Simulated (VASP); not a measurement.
# LaIr2 (P6/mmm) in VASP: notebook

The runs below take LaIr2 through single point, relaxation of cell and atoms, with PBE.

Everything below comes from runs of VASP 6.6.1. Logs are shortened: lines on timing, memory, paths and dates and some standing lists are left out, and cuts for length are marked.

**1. The cell of the first run**

Symmetry: P6/mmm, No. 191, hexagonal system. The conventional cell has a = 4.315 Å, b = 4.315 Å, c = 4.253 Å, α = 90.00°, β = 90.00°, γ = 120.00°. La (site symmetry 6/mmm) has 12 Ir at 3.28 Å and 8 La at 4.25 to 4.32 Å within 4.4 Å. Ir (site symmetry -6m2) has 3 Ir at 2.49 Å and 6 La at 3.28 Å within 3.3 Å.

The cell was built from a structure type or drawn by symmetry, and may not be a known phase.

**2. Single point, PBE**

File INCAR:

```
ALGO = Normal
EDIFF = 1E-6
ENCUT = 520
GGA = PE
ISIF = 2
ISMEAR = 0
LASPH = T
LCHARG = F
LREAL = F
LWAVE = F
NBANDS = 22
NELM = 100
PREC = Accurate
SIGMA = 0.1
```

File KPOINTS:

```
k-points
0
Gamma
  12 12 12
```

File POSCAR:

```
LaIr2
1.0
    4.3153787860      0.0000000000      0.0000000000
   -2.1576893930      3.7372276556      0.0000000000
    0.0000000000      0.0000000000      4.2532451122
La Ir
1 2
Direct
    0.0000000000      0.0000000000      0.0000000000
    0.3333333333      0.6666666667      0.5000000000
    0.6666666667      0.3333333333      0.5000000000
```

Potentials or basis: VASP PAW PBE potentials, release 64 (La, Ir).

On the command line:

```console
cat potpaw_PBE.64/La/POTCAR potpaw_PBE.64/Ir/POTCAR > POTCAR
mpirun -np 1 vasp_std > vasp.out
```

OUTCAR:

```text
EDIFF = 1E-6
   ENCUT = 520
   GGA = PE
   ISIF = 2
   ISMEAR = 0
   LASPH = T
   LREAL = F
   NELM = 100
   PREC = Accurate

 ion  position               nearest neighbor table
   1  0.000  0.000  0.000-   2 3.28   3 3.28   2 3.28   3 3.28   2 3.28   2 3.28   3 3.28   3 3.28
                             3 3.28   3 3.28   2 3.28   2 3.28
   2  0.333  0.667  0.500-   3 2.49   3 2.49   3 2.49   1 3.28   1 3.28   1 3.28   1 3.28   1 3.28
                             1 3.28
   3  0.667  0.333  0.500-   2 2.49   2 2.49   2 2.49   1 3.28   1 3.28   1 3.28   1 3.28   1 3.28
                             1 3.28

  LATTYP: Found a hexagonal cell.
 ALAT       =     4.3153787860
 C/A-ratio  =     0.9856018030

  Lattice vectors:

 A1 = (   4.3153787860,   0.0000000000,   0.0000000000)
 A2 = (  -2.1576893930,   3.7372276556,   0.0000000000)
 A3 = (   0.0000000000,   0.0000000000,   4.2532451122)

Analysis of symmetry for initial positions (statically):
=====================================================================
 Subroutine PRICEL returns:
 Original cell was already a primitive cell.

 Routine SETGRP: Setting up the symmetry group for a
 hexagonal supercell.

 Subroutine GETGRP returns: Found 24 space group operations
 (whereof 24 operations were pure point group operations)
 out of a pool of 24 trial point group operations.

The static configuration has the point symmetry D_6h.

Analysis of symmetry for dynamics (positions and initial velocities):
=====================================================================
 Subroutine PRICEL returns:
 Original cell was already a primitive cell.

 Routine SETGRP: Setting up the symmetry group for a
 hexagonal supercell.

 Subroutine GETGRP returns: Found 24 space group operations
 (whereof 24 operations were pure point group operations)
 out of a pool of 24 trial point group operations.

The dynamic configuration has the point symmetry D_6h.

 Subroutine INISYM returns: Found 24 space group operations
 (whereof 24 operations are pure point group operations),
 and found     1 'primitive' translations

----------------------------------------------------------------------------------------

                                     Primitive cell

  volume of cell :      68.5944

  direct lattice vectors                    reciprocal lattice vectors
     4.315378786  0.000000000  0.000000000     0.231729368  0.133789013  0.000000000
    -2.157689393  3.737227656  0.000000000     0.000000000  0.267578026  0.000000000
     0.000000000  0.000000000  4.253245112     0.000000000  0.000000000  0.235114595

  length of vectors
     4.315378786  4.315378786  4.253245112     0.267578026  0.267578026  0.235114595

  position of ions in fractional coordinates (direct lattice)
     0.000000000  0.000000000  0.000000000
     0.333333333  0.666666667  0.500000000
     0.666666667  0.333333333  0.500000000

  ion indices of the primitive-cell ions
   primitive index   ion index
                 1           1
                 2           2
                 3           3

----------------------------------------------------------------------------------------

 KPOINTS: k-points

Automatic generation of k-mesh.
 Grid dimensions read from file:
 generate k-points for:   12   12   12

 Generating k-lattice:

  Cartesian coordinates                     Fractional coordinates (reciprocal lattice)
     0.019310781  0.011149084  0.000000000     0.083333333  0.000000000  0.000000000
     0.000000000  0.022298169  0.000000000     0.000000000  0.083333333  0.000000000
     0.000000000  0.000000000  0.019592883     0.000000000  0.000000000  0.083333333

  Length of vectors
     0.022298169  0.022298169  0.019592883

  Shift w.r.t. Gamma in fractional coordinates (k-lattice)
     0.000000000  0.000000000  0.000000000

 Subroutine IBZKPT returns following result:
 ===========================================

 Found    133 irreducible k-points:

 Following reciprocal coordinates:
            Coordinates               Weight
  0.000000  0.000000  0.000000      1.000000
  0.083333  0.000000  0.000000      6.000000
  0.166667 -0.000000  0.000000      6.000000
  0.250000  0.000000  0.000000      6.000000
  0.333333  0.000000  0.000000      6.000000
  0.416667 -0.000000  0.000000      6.000000
[... 16 lines left out ...]
  0.250000  0.000000  0.083333     12.000000
  0.333333  0.000000  0.083333     12.000000
 [... further k-points ...]
   k-points           NKPTS =    133   k-points in BZ     NKDIM =    133   number of bands    NBANDS=     22
   number of dos      NEDOS =    301   number of ions     NIONS =      3
   total plane-waves  NPLWV =  32768
   dimension x,y,z NGX =    32 NGY =   32 NGZ =   32
   dimension x,y,z NGXF=    64 NGYF=   64 NGZF=   64
   ions per type =               1   2
   NGX,Y,Z   is equivalent  to a cutoff of  12.33, 12.33, 12.51 a.u.
   NGXF,Y,Z  is equivalent  to a cutoff of  24.66, 24.66, 25.02 a.u.
 SYSTEM =  unknown system
   PREC   = accura    normal or accurate (medium, high low for compatibility)
   ISTART =      0    job   : 0-new  1-cont  2-samecut
   ICHARG =      2    charge: 1-file 2-atom 10-const
   ISPIN  =      1    spin polarized calculation?
   LNONCOLLINEAR =      F non collinear calculations
   LSORBIT =      F    spin-orbit coupling
   LASPH  =      T    aspherical Exc in radial PAW
   ENCUT  =  520.0 eV  38.22 Ry    6.18 a.u.   8.02  8.02  7.91*2*pi/ulx,y,z
   NELM   =    100;   NELMIN=  2; NELMDL= -5     # of ELM steps
   EDIFF  = 0.1E-05   stopping-criterion for ELM
   LREAL  =      F    real-space projection
   EDIFFG = 0.1E-04   stopping-criterion for IOM
   NSW    =      0    number of steps for IOM
   IBRION =     -1    ionic relax: 0-MD 1-quasi-New 2-CG
   NFREE  =      0    steps in history (QN), initial steepest desc. (CG)
   ISIF   =      2    stress and relaxation
   ISYM   =      2    0-nonsym 1-usesym 2-fastsym
   POTIM  = 0.5000    time-step for ionic-motion
   TEBEG  =    0.0;   TEEND  =   0.0 temperature during run
   PSTRESS=    0.0 pullay stress
   NELECT =      29.0000    total number of electrons
   NUPDOWN=      -1.0000    fix difference up-down
   EMIN   =  10.00;   EMAX   =-10.00  energy-range for DOS
   EFERMI =   0.00;   METHOD = LEGACY
   ISMEAR =     0;   SIGMA  =   0.10  broadening in eV -4-tet -1-fermi 0-gaus
   EFERMI_NEDOS =   21; number of points for ismear=-14 and -15
   IALGO  =     38    algorithm
   IMIX   =      4    mixing-type and parameters
     AMIX     =   0.40;   BMIX     =  1.00
     AMIX_MAG =   1.60;   BMIX_MAG =  1.00
  volume/ion in A,a.u.               =      22.86       154.30
  Fermi-wavevector in a.u.,A,eV,Ry     =   1.228696  2.321899 20.540640  1.509694
  Thomas-Fermi vector in A             =   2.363612
   LORBIT       =      0    0 simple, 1 ext, 2 COOP (PROOUT), +10 PAW based schemes
   GGA     = PE    functional components
   LHFCALC =     F    Hartree Fock is set to
   AEXX    =    0.0000 exact exchange contribution
   IVDW    =     0    specifies the selected vdW correction
   LEPSILON=     F    determine dielectric tensor
   LRPA    =     F    only Hartree local field effects (RPA)
 non-spin polarized calculation
 Gauss-broadening in eV      SIGMA  =   0.10
  energy-cutoff  :      520.00
  volume of cell :       68.59
 maximum number of plane-waves:      1875
   NGX = 17   NGY = 17   NGZ = 15

 number of electron      29.0000002 magnetization

 Free energy of the ion-electron system (eV)
  ---------------------------------------------------
  ext. energy  EPLUGINS =         0.00000000
  ---------------------------------------------------
  free energy    TOTEN  =       -24.24220220 eV

  energy without entropy =      -24.22099244  energy(sigma->0) =      -24.23159732

 E-fermi :   7.6194     XC(G=0): -11.2437

 val. band max:        7.6183143813   @ k =   0.4167   0.0833   0.2500
 cond. band min:       7.6203842412   @ k =   0.3333   0.2500   0.0000
 fundamental gap:      0.0020698599
 Fermi energy:         7.6193606416

 k-point     1 :       0.0000    0.0000    0.0000
  band No.  band energies     occupation
      1     -24.4524      2.00000
      2      -8.1112      2.00000
      3      -8.1112      2.00000
      4      -8.0710      2.00000
      5       0.7038      2.00000
      6       3.5058      2.00000
[... 14 lines left out ...]
     21      10.5172      0.00000
     22      10.6156      0.00000

 k-point     2 :       0.0833    0.0000    0.0000
  band No.  band energies     occupation
      1     -24.4505      2.00000
      2      -8.1395      2.00000
      3      -8.1158      2.00000
      4      -8.0708      2.00000
      5       0.8220      2.00000
      6       3.5769      2.00000
[... 14 lines left out ...]
     21      10.5294      0.00000
     22      10.6089      0.00000

 k-point     3 :       0.1667   -0.0000    0.0000
  band No.  band energies     occupation
      1     -24.4454      2.00000
      2      -8.2148      2.00000
      3      -8.1283      2.00000
      4      -8.0702      2.00000
      5       1.1619      2.00000
      6       3.7622      2.00000
[... 14 lines left out ...]
     21      10.5292      0.00000
     22      10.6066      0.00000

 k-point     4 :       0.2500    0.0000    0.0000
  band No.  band energies     occupation
      1     -24.4383      2.00000
      2      -8.3133      2.00000
      3      -8.1452      2.00000
      4      -8.0695      2.00000
      5       1.6809      2.00000
      6       3.4212      2.00000
[... 14 lines left out ...]
     21      10.4890      0.00000
     22      10.5602      0.00000

 k-point     5 :       0.3333    0.0000    0.0000
  band No.  band energies     occupation
      1     -24.4313      2.00000
      2      -8.4074      2.00000
      3      -8.1621      2.00000
      4      -8.0692      2.00000
      5       2.3026      2.00000
      6       3.0230      2.00000
[... 14 lines left out ...]
     21      10.5316      0.00000
     22      10.5432      0.00000

 k-point     6 :       0.4167   -0.0000    0.0000
  band No.  band energies     occupation
      1     -24.4261      2.00000
      2      -8.4736      2.00000
      3      -8.1744      2.00000
      4      -8.0690      2.00000
      5       2.6782      2.00000
      6       3.0080      2.00000
[... 14 lines left out ...]
     21      10.4865      0.00000
     22      10.6243      0.00000

 k-point     7 :       0.5000    0.0000    0.0000
  band No.  band energies     occupation
      1     -24.4242      2.00000
      2      -8.4973      2.00000
      3      -8.1788      2.00000
      4      -8.0690      2.00000
      5       2.6196      2.00000
      6       3.2983      2.00000
[... 324 lines left out ...]
      6       3.5615      2.00000
[... 14 lines left out ...]
     21      10.5449      0.00000
     22      10.6134      0.00000

 k-point    21 :       0.0833    0.0000    0.0833
  band No.  band energies     occupation
      1     -24.4492      2.00000
      2      -8.1392      2.00000
      3      -8.1144      2.00000
      4      -8.0977      2.00000
      5       0.8996      2.00000
      6       3.6315      2.00000
[... 14 lines left out ...]
     21      10.5252      0.00000
     22      10.6095      0.00000

 k-point    22 :       0.1667   -0.0000    0.0833
  band No.  band energies     occupation
      1     -24.4441      2.00000
      2      -8.2133      2.00000
      3      -8.1273      2.00000
      4      -8.0950      2.00000
      5       1.2230      2.00000
      6       3.8063      2.00000
[... 14 lines left out ...]
     21      10.5185      0.00000
     22      10.6114      0.00000

 k-point    23 :       0.2500    0.0000    0.0833
  band No.  band energies     occupation
      1     -24.4372      2.00000
      2      -8.3101      2.00000
      3      -8.1448      2.00000
      4      -8.0921      2.00000
      5       1.7148      2.00000
      6       3.4329      2.00000
[... 14 lines left out ...]
     21      10.4645      0.00000
     22      10.5631      0.00000

 k-point    24 :       0.3333    0.0000    0.0833
  band No.  band energies     occupation
      1     -24.4303      2.00000
      2      -8.4025      2.00000
      3      -8.1622      2.00000
      4      -8.0896      2.00000
      5       2.2978      2.00000
      6       3.0528      2.00000
[... 14 lines left out ...]
     21      10.5106      0.00000
     22      10.5352      0.00000

 [... further k-points ...]

------------------------ aborting loop because EDIFF is reached ----------------------------------------

  FORCE on cell =-STRESS in cart. coord.  units (eV):
  Direction    XX          YY          ZZ          XY          YZ          ZX
  --------------------------------------------------------------------------------------
  -------------------------------------------------------------------------------------
  Total       -0.0557658     -0.0557658     -0.0812542      0.0000000      0.0000000      0.0000000
  in kB       -1.3025361     -1.3025361     -1.8978742      0.0000000      0.0000000      0.0000000
  external PRESSURE =      -1.5009822 kB  Pullay stress =       0.0000000 kB

 VOLUME and BASIS-vectors are now :
 -----------------------------------------------------------------------------
  energy-cutoff  :      520.00
  volume of cell :       68.59
      direct lattice vectors                 reciprocal lattice vectors
     4.315378786  0.000000000  0.000000000     0.231729368  0.133789013  0.000000000
    -2.157689393  3.737227656  0.000000000     0.000000000  0.267578026  0.000000000
     0.000000000  0.000000000  4.253245112     0.000000000  0.000000000  0.235114595

 POSITION                                       TOTAL-FORCE (eV/Angst)
 -----------------------------------------------------------------------------------
      0.00000      0.00000      0.00000         0.000000      0.000000      0.000000
     -0.00000      2.49149      2.12662        -0.000000     -0.000000      0.000000
      2.15769      1.24574      2.12662         0.000000      0.000000      0.000000
 -----------------------------------------------------------------------------------
    total drift:                                0.000000     -0.000000      0.000000

  FREE ENERGIE OF THE ION-ELECTRON SYSTEM (eV)
  ---------------------------------------------------
  free  energy   TOTEN  =       -24.2422022036 eV

  energy  without entropy=      -24.2209924437  energy(sigma->0) =      -24.23159732
```

Run time: 63 s. Hardware: 1 thread of Intel Xeon 6975P-C (Granite Rapids), shared host; peak memory 0.35 GiB.

Results:

```
Free energy            : -24.2422 eV
Pressure               : -0.2 GPa
Band gap on the k mesh : zero (an odd number of electrons rules out a gap without spin polarisation)
```

Levels at points of the mesh, in eV from the Fermi level:
```
           k point  band 13  band 14  band 15  band 16  band 17  band 18
(0.00, 0.00, 0.00)    -1.22    -1.04    -1.04     1.61     1.61     2.34
(0.50, 0.00, 0.00)    -1.84     0.08     0.24     1.80     2.19     2.62
(0.00, 0.00, 0.50)    -1.91    -0.30    -0.30    -0.20     2.32     2.53
(0.50, 0.00, 0.50)    -0.59    -0.13     0.32     0.55     0.74     1.54
```

Caveat: spin-orbit coupling is left out, which moves the levels of the heavy elements.

**3. Relaxation of cell and atoms, PBE**

File INCAR:

```
PREC = Accurate
ENCUT = 600
EDIFF = 1E-6
ISMEAR = 0
SIGMA = 0.1
LREAL = F
LASPH = T
NELM = 100
ALGO = Normal
ISIF = 3
LWAVE = F
LCHARG = F
GGA = PE
IBRION = 2
NSW = 100
EDIFFG = -0.01
```

File KPOINTS:

```
regular mesh
0
Gamma
  12 12 12
```

File POSCAR:

```
LaIr2
1.0
    4.3144384386      0.0000000000      0.0000000000
   -2.1572192193      3.7364132909      0.0000000000
    0.0000000000      0.0000000000      4.2537871719
La Ir
1 2
Direct
    0.0000000000      0.0000000000      0.0000000000
    0.3333333333      0.6666666667      0.5000000000
    0.6666666667      0.3333333333      0.5000000000
```

Potentials or basis: VASP PAW PBE potentials, release 64 (La, Ir).

On the command line:

```console
cat potpaw_PBE.64/La/POTCAR potpaw_PBE.64/Ir/POTCAR > POTCAR
mpirun -np 1 vasp_std > vasp.out
```

Wall time 3.6 min (1 thread of Intel Xeon 6975P-C (Granite Rapids), shared host); peak memory 0.41 GiB.

The run converged. Its results:

| Property | Result |
| --- | --- |
| Free energy | -24.2429 eV |
| Relaxed volume | 22.84 Å³/atom |
| Relaxed cell | a = 4.315 Å, b = 4.315 Å, c = 4.249 Å, α = 90.00°, β = 90.00°, γ = 120.00° |
| Space group after relaxing (to 0.1 Å) | P6/mmm (No. 191) |
| Energy gained by relaxing | 0.0 meV/atom |
| Ionic steps | 5 |
| Pressure after relaxing | 0.0 GPa |
| Band gap on the k mesh | zero (an odd number of electrons rules out a gap without spin polarisation) |

Final structure:
```
La Ir
1.0
     4.31511    0.00000    0.00000
    -2.15755    3.73699    0.00000
     0.00000    0.00000    4.24920
La Ir
1 2
Direct
  0.00000 0.00000 0.00000
  0.33333 0.66667 0.50000
  0.66667 0.33333 0.50000
```

Levels at points of the mesh, in eV from the Fermi level:
| k point | band 13 | band 14 | band 15 | band 16 | band 17 | band 18 |
| --- | --- | --- | --- | --- | --- | --- |
| (0.00, 0.00, 0.00) | -1.22 | -1.04 | -1.04 | 1.62 | 1.62 | 2.35 |
| (0.50, 0.00, 0.00) | -1.84 | 0.08 | 0.24 | 1.80 | 2.20 | 2.63 |
| (0.00, 0.00, 0.50) | -1.91 | -0.30 | -0.30 | -0.20 | 2.32 | 2.53 |
| (0.50, 0.00, 0.50) | -0.58 | -0.13 | 0.32 | 0.56 | 0.74 | 1.54 |

Caveat: spin-orbit coupling is left out, which moves the levels of the heavy elements.

(Part 1 of 2 ends here.)
